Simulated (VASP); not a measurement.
Level of theory: HSE06 screened hybrid, VASP's PBE PAW potentials (set 64) (plane waves; VASP 6.6.1).

The input files of a VASP run:

**INCAR**
```
! general
SYSTEM  =Ga32As31N
PREC    =Normal
ENCUT   =400
LREAL   =Auto
LASPH   =.TRUE.
ISYM    =0
NELECT  =257.0

! electronic loop
EDIFF   =1E-5   ! SCF stop (eV)
NELM    =50   ! most electronic steps
NELMIN  =4
ALGO    =Normal   ! blocked Davidson
LMAXMIX =4   ! l cut-off of mixed one-centre charges

! smearing
ISMEAR  =0   ! Gaussian
SIGMA   =0.05

! functional
GGA     =PE
LHFCALC =.TRUE.
AEXX    =0.25
HFSCREEN=0.2   ! 1/Angstrom
PRECFOCK=Fast

! spin
ISPIN   =2   ! spin-polarised
MAGMOM  =64*0.0156
NUPDOWN =1

! ions
ISIF    =0

! output
LWAVE   =.FALSE.
LCHARG  =.FALSE.
LORBIT  =10
```

File POSCAR:
```
Ga32As31N
1
   11.5222104212     0.0000000000     0.0000000000
    0.0000000000    11.5222104212     0.0000000000
    0.0000000000     0.0000000000    11.5222104212
Ga As N
32 31 1
Direct
  0.5014604323   0.0027284923   0.0026861448
  0.7501450550   0.2495157324   0.0019352200
  0.7501382505   0.0019123465   0.2494764037
  0.9994490395   0.0004882273   0.0004488035
  0.2524630123   0.2515153917   0.0026542694
  0.4994156617   0.5003244565   0.0018404660
  0.7483111221   0.7471453227   0.0025369715
  0.2524470207   0.0026435616   0.2514997249
  0.5199772744   0.2703903082   0.2703910000
  0.7294494639   0.4796355009   0.2700383672
  0.4993313249   0.0017459422   0.5002896913
  0.7293546806   0.2698889710   0.4796242491
  0.7483897072   0.0024715343   0.7472957450
  0.9970375753   0.4984648749   0.0025355723
  0.2503861644   0.7495715945   0.0004366863
  0.9977527323   0.2497109037   0.2496633463
  0.2516003206   0.5004033728   0.2494438356
  0.4995283427   0.7480401181   0.2496049715
  0.9970937940   0.0025519815   0.4984553158
  0.2516759320   0.2495242140   0.5003489028
  0.5198991896   0.4795923858   0.4795753756
  0.7500721696   0.7476914593   0.5001632029
  0.2503830848   0.0004676640   0.7495293832
  0.4994908058   0.2497150235   0.7480055321
  0.7500507683   0.5001125863   0.7475683853
  0.9971619987   0.7472984416   0.2513473948
  0.9974987128   0.5000874408   0.5001440225
  0.2522862102   0.7472501002   0.4984363582
  0.9971576540   0.2513509270   0.7472914104
  0.2523422982   0.4984710803   0.7473382073
  0.5014016624   0.7472231470   0.7472383727
  0.9993782011   0.7494741165   0.7494435345
  0.6237661584   0.1314993212   0.1314896260
  0.8683900845   0.3760619917   0.1314049523
  0.8683828041   0.1313886124   0.3760266885
  0.1253929408   0.1255395105   0.1255550563
  0.3812392785   0.3739351832   0.1313643192
  0.6259537289   0.6185328354   0.1313788392
  0.8744123609   0.8744554002   0.1254118939
  0.3812360067   0.1313410094   0.3739355797
  0.8683784115   0.6184382467   0.3737142531
  0.6259064932   0.1312192091   0.6186654985
  0.8683308411   0.3735626044   0.6184123653
  0.8744187363   0.1254386861   0.8744871079
  0.1243104282   0.6245468323   0.1253529344
  0.3754426756   0.8755680009   0.1255026462
  0.1248837132   0.3750055478   0.3749941258
  0.3812136823   0.6186269326   0.3760357393
  0.6249761901   0.8749777503   0.3749928026
  0.1243456798   0.1254119113   0.6245110955
  0.3811997115   0.3760979410   0.6186121020
  0.6235971648   0.6184260701   0.6183740235
  0.8743545979   0.8753596638   0.6244085898
  0.3754479102   0.1255385282   0.8755252476
  0.6249771018   0.3750221093   0.8749789810
  0.8743130980   0.6243805525   0.8752883521
  0.1247812268   0.8749937334   0.3749495354
  0.1252397479   0.6243500366   0.6244116577
  0.3753371436   0.8743844535   0.6245174567
  0.1247914929   0.3749431699   0.8750024344
  0.3753757563   0.6245219334   0.8744424406
  0.6248910536   0.8749401977   0.8750071794
  0.1249600476   0.8750158849   0.8749979091
  0.6247550712   0.3748709207   0.3749817004
```

### KPOINTS
```
kpoints
0
G
  1 1 1
```

POTCAR, in this order: Ga As N (PBE.64 set). Program: vasp_gam. Read from the step before: WAVECAR.

The run wrote:

### OSZICAR
```
       N       E                     dE             d eps       ncg     rms          rms(c)
DAV:   1    -0.312087774204E+03   -0.31209E+03   -0.22853E+01   644   0.125E+01    0.132E+01
DAV:   2    -0.312392139166E+03   -0.30436E+00   -0.75773E-01   710   0.140E+00    0.883E+00
DAV:   3    -0.312326380340E+03    0.65759E-01   -0.89820E-02   734   0.538E-01    0.517E+00
DAV:   4    -0.312299215646E+03    0.27165E-01   -0.26238E-02   766   0.295E-01    0.292E+00
DAV:   5    -0.312292157658E+03    0.70580E-02   -0.14031E-02   725   0.189E-01    0.164E+00
DAV:   6    -0.312289100319E+03    0.30573E-02   -0.12087E-03   750   0.890E-02    0.915E-01
DAV:   7    -0.312288187117E+03    0.91320E-03   -0.19699E-03   710   0.771E-02    0.490E-01
DAV:   8    -0.312287889760E+03    0.29736E-03   -0.24953E-04   702   0.363E-02    0.264E-01
DAV:   9    -0.312287785983E+03    0.10378E-03   -0.14506E-04   792   0.252E-02    0.138E-01
DAV:  10    -0.312287771830E+03    0.14153E-04   -0.70957E-05   616   0.150E-02    0.734E-02
DAV:  11    -0.312287766069E+03    0.57606E-05   -0.81182E-06   423   0.932E-03
   1 F= -.31228777E+03 E0= -.31228777E+03  d E =-.119174E-14  mag=     1.0000
```

**OUTCAR**
```
------------------------ aborting loop because EDIFF is reached ----------------------------------------
  volume of cell :     1529.70
      direct lattice vectors                 reciprocal lattice vectors
    11.522210421  0.000000000  0.000000000     0.086788903  0.000000000  0.000000000
     0.000000000 11.522210421  0.000000000     0.000000000  0.086788903  0.000000000
     0.000000000  0.000000000 11.522210421     0.000000000  0.000000000  0.086788903
  FREE ENERGIE OF THE ION-ELECTRON SYSTEM (eV)
  ---------------------------------------------------
  free  energy   TOTEN  =      -312.2877660693 eV

  energy  without entropy=     -312.2877660693  energy(sigma->0) =     -312.28776607

  exchange ACFDT corr.  =         0.00000000  see jH, gK, PRB 81, 115126

 total charge

# of ion       s       p       d       tot
------------------------------------------
    1        1.098   1.146   0.130   2.373
    2        1.087   1.188   0.136   2.410
    3        1.087   1.188   0.136   2.410
    4        1.089   1.174   0.134   2.396
    5        1.098   1.146   0.130   2.374
    6        1.086   1.187   0.136   2.410
    7        1.098   1.145   0.130   2.373
    8        1.098   1.146   0.130   2.374
    9        1.071   1.066   0.155   2.292
   10        1.071   1.065   0.154   2.291
   11        1.086   1.187   0.136   2.410
   12        1.071   1.066   0.154   2.291
   13        1.098   1.146   0.130   2.374
   14        1.098   1.146   0.130   2.373
   15        1.089   1.174   0.134   2.396
   16        1.087   1.188   0.136   2.410
   17        1.086   1.187   0.136   2.410
   18        1.086   1.187   0.136   2.410
   19        1.098   1.146   0.130   2.373
   20        1.086   1.187   0.136   2.410
   21        1.071   1.066   0.155   2.291
   22        1.087   1.187   0.136   2.410
   23        1.089   1.174   0.134   2.396
   24        1.086   1.187   0.136   2.410
   25        1.086   1.187   0.136   2.410
   26        1.098   1.146   0.130   2.374
   27        1.087   1.187   0.136   2.410
   28        1.098   1.146   0.130   2.373
   29        1.098   1.146   0.130   2.374
   30        1.098   1.146   0.130   2.373
   31        1.098   1.146   0.130   2.373
   32        1.089   1.173   0.134   2.396
   33        1.220   1.607   0.025   2.852
   34        1.220   1.608   0.025   2.852
   35        1.220   1.607   0.025   2.852
   36        1.217   1.620   0.025   2.862
   37        1.220   1.607   0.025   2.852
   38        1.220   1.607   0.025   2.852
   39        1.217   1.620   0.025   2.862
   40        1.220   1.607   0.025   2.852
   41        1.220   1.608   0.025   2.852
   42        1.220   1.607   0.025   2.852
   43        1.220   1.608   0.025   2.852
   44        1.217   1.620   0.025   2.862
   45        1.217   1.621   0.025   2.862
   46        1.217   1.620   0.025   2.862
   47        1.211   1.618   0.025   2.854
   48        1.220   1.607   0.025   2.852
   49        1.211   1.618   0.025   2.854
   50        1.217   1.621   0.025   2.862
   51        1.220   1.607   0.025   2.852
   52        1.220   1.608   0.025   2.853
   53        1.217   1.620   0.025   2.862
   54        1.217   1.620   0.025   2.862
   55        1.211   1.618   0.025   2.854
   56        1.217   1.620   0.025   2.862
   57        1.230   1.593   0.024   2.847
   58        1.217   1.620   0.025   2.862
   59        1.217   1.620   0.025   2.862
   60        1.230   1.593   0.024   2.847
   61        1.217   1.620   0.025   2.862
   62        1.230   1.593   0.024   2.847
   63        1.213   1.622   0.025   2.860
   64        1.277   2.282   0.000   3.559
--------------------------------------------------
tot         73.902  89.223   5.117 168.243

 magnetization (x)

# of ion       s       p       d       tot
------------------------------------------
    1        0.023   0.002  -0.000   0.025
    2        0.003  -0.000  -0.000   0.002
    3        0.003  -0.000  -0.000   0.002
    4        0.009   0.001  -0.000   0.009
    5        0.023   0.002  -0.000   0.025
    6        0.003  -0.000  -0.000   0.002
    7        0.023   0.002  -0.000   0.025
    8        0.023   0.002  -0.000   0.025
    9        0.033   0.004   0.001   0.038
   10        0.033   0.004   0.001   0.038
   11        0.003  -0.000  -0.000   0.002
   12        0.033   0.004   0.001   0.038
   13        0.023   0.002  -0.000   0.025
   14        0.023   0.002  -0.000   0.025
   15        0.009   0.001  -0.000   0.009
   16        0.003  -0.000  -0.000   0.002
   17        0.003  -0.000  -0.000   0.002
   18        0.003  -0.000  -0.000   0.002
   19        0.023   0.002  -0.000   0.025
   20        0.003  -0.000  -0.000   0.002
   21        0.033   0.004   0.001   0.038
...
```
(Selected blocks of OUTCAR.)

### OUTCAR
```
 val. band max:        2.0935390734   @ k =   0.0000   0.0000   0.0000

 cond. band min:       2.3774305056   @ k =   0.0000   0.0000   0.0000


 Fermi energy:         2.3697041658

 spin component 1

 k-point     1 :       0.0000    0.0000    0.0000
  band No.  band energies     occupation
      1     -14.4216      1.00000
      2     -11.5889      1.00000
      3     -10.7634      1.00000
      4     -10.7633      1.00000
      5     -10.7626      1.00000
      6     -10.7214      1.00000
      7     -10.7213      1.00000
      8     -10.6126      1.00000
      9     -10.1291      1.00000
     10     -10.1281      1.00000
     11     -10.1275      1.00000
     12     -10.0807      1.00000
     13     -10.0799      1.00000
     14     -10.0795      1.00000
     15     -10.0584      1.00000
     16     -10.0581      1.00000
     17     -10.0576      1.00000
     18     -10.0457      1.00000
     19     -10.0451      1.00000
     20     -10.0126      1.00000
     21      -9.9775      1.00000
     22      -9.9766      1.00000
     23      -9.9760      1.00000
     24      -9.4767      1.00000
     25      -9.2581      1.00000
     26      -9.2574      1.00000
     27      -9.2466      1.00000
     28      -9.2117      1.00000
     29      -9.2115      1.00000
     30      -9.2110      1.00000
     31      -9.1852      1.00000
     32      -9.1849      1.00000
     33      -5.3520      1.00000
     34      -5.3515      1.00000
     35      -5.3514      1.00000
     36      -5.1686      1.00000
     37      -5.1679      1.00000
     38      -5.1665      1.00000
     39      -5.0574      1.00000
     40      -5.0573      1.00000
     41      -5.0568      1.00000
     42      -5.0375      1.00000
     43      -5.0357      1.00000
     44      -5.0330      1.00000
     45      -4.9970      1.00000
     46      -4.3823      1.00000
     47      -4.2376      1.00000
     48      -4.2365      1.00000
     49      -4.2351      1.00000
...
```

The cell is charged, with a uniform compensating background. The added electron fills a spin-up level spread over many atoms, not one bound tightly to N. The "val. band max" in the log is this electron's level, not the valence band edge, so its distance to the "cond. band min" isn't the band gap. The supercell is sampled at Γ alone, which is coarse: total energies, pressure and levels can be off, energies of defects by several tenths of an eV.

The cell is a supercell with a defect, built from GaAs (zinc blende): N_As, charge -1. The cell's shape comes from a PBE relaxation.
